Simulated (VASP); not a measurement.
Computed with PBE GGA, VASP's PBE PAW potentials (set 64) (plane waves; VASP).

VASP input:

INCAR:
```
SYSTEM = Ni3Fe
PREC = Accurate
ENCUT = 480
EDIFF = 1E-7
NELM = 100
ALGO = Normal
LREAL = .FALSE.
LASPH = .TRUE.
ISMEAR = 1
SIGMA = 0.1
GGA = PE
LMAXMIX = 4
ISPIN = 2
MAGMOM = 2.9 0.6 0.6 0.6
LORBIT = 10
LWAVE = .FALSE.
LCHARG = .FALSE.
ISIF = 2
```

File POSCAR:
```
Ni3Fe
1.0
  3.5402536811   0.0000000000   0.0000000000
  0.0000000000   3.5402536811   0.0000000000
  0.0000000000   0.0000000000   3.5402536811
Fe Ni
1 3
Cartesian
  0.0000000000   0.0000000000   0.0000000000
  0.0000000000   1.7701268405   1.7701268405
  1.7701268405   0.0000000000   1.7701268405
  1.7701268405   1.7451268407   0.0000000000
```

### KPOINTS
```
Regular mesh
0
gamma
  8 8 8
```

POTCAR, in this order: Fe Ni (PBE.64 set). Program: vasp_std.

**Question.** Estimate the energy per atom (σ→0), cell moment, largest force, band gap (on the k-mesh).

**Answer.** 
| Property | Result |
|---|---|
| energy per atom (σ→0) | -6.248 eV/atom |
| cell moment | 4.80 μB |
| band gap (on the k-mesh) | none (metal, semimetal or under 0.01 eV) |
| largest force | 0.201 eV/Å |

**OSZICAR**
```
...
DAV:  15    -0.249905576309E+02    0.12384E-03   -0.73759E-04 15943   0.789E-01    0.853E-02
DAV:  16    -0.249906120756E+02   -0.54445E-04   -0.14912E-04 15201   0.198E-01    0.767E-02
DAV:  17    -0.249905999637E+02    0.12112E-04   -0.49613E-05 17144   0.173E-01    0.173E-02
DAV:  18    -0.249905998701E+02    0.93640E-07   -0.95617E-06 17463   0.536E-02    0.222E-02
DAV:  19    -0.249905987736E+02    0.10965E-05   -0.24657E-06 14752   0.436E-02    0.366E-03
DAV:  20    -0.249905985034E+02    0.27020E-06   -0.71455E-07 13042   0.108E-02    0.872E-04
DAV:  21    -0.249905985761E+02   -0.72788E-07   -0.64669E-08  7158   0.340E-03
   1 F= -.24990599E+02 E0= -.24990356E+02  d E =-.728221E-03  mag=     4.7974
```

The compound is Ni3Fe in the L1_2 structure. This cell was strained or had an atom moved on purpose.
